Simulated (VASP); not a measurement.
Method: LDA (Ceperley-Alder, Perdew-Zunger), VASP's LDA PAW potentials (set 64) (plane waves; VASP). For the first row: Settings: 400 eV cut-off, 17×17×17 Γ-centred mesh, tetrahedra with Blöchl corrections, potentials Ag Pd.

```json
[
 {"system": "AgPd (space group R-3m)", "energy (eV/atom)": "-5.1992"},
 {"system": "Ag (fcc)", "energy (eV/atom)": "-3.7825"},
 {"system": "Pd (fcc)", "energy (eV/atom)": "-6.4949"}
]
```

The references are the elements' solids at the same level; no temperature or zero-point terms are added.

What is the formation energy per atom of AgPd?

The references average (1×(-3.7825) + 1×(-6.4949))/2 = -5.1387 eV, so the formation energy is -5.1992 − (-5.1387) = -0.061 eV/atom.
